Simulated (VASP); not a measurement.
```xyz
2
Lattice="0.0000 3.1920 3.1920 3.1920 0.0000 3.1920 3.1920 3.1920 0.0000" Properties=species:S:1:pos:R:3 pbc="T T T"
K      0.0000    -0.1000     0.0000
Cl     3.1920     3.1920     3.1920
```

Computed with PBE GGA, VASP's PBE PAW potentials (set 64) (plane waves; VASP). Run with 480 eV cut-off, 8×8×8 Γ-centred mesh, Gaussian smearing of 0.050 eV, potentials K_sv Cl.

Question: Give the force on each atom (eV/Å).

Answer: 
| atom | Fx | Fy | Fz |
|---|---|---|---|
| K1 | 0.000 | 0.113 | 0.000 |
| Cl2 | 0.000 | -0.113 | 0.000 |

Question: Give the stress tensor in GPa (positive for a compressed cell).

Answer: 
```
-0.03   0.00   0.00
 0.00   0.19   0.00
 0.00   0.00  -0.03
```
The pressure is its mean diagonal, 0.04 GPa.

The compound is KCl in the rock salt structure. This cell was strained or had an atom moved on purpose.
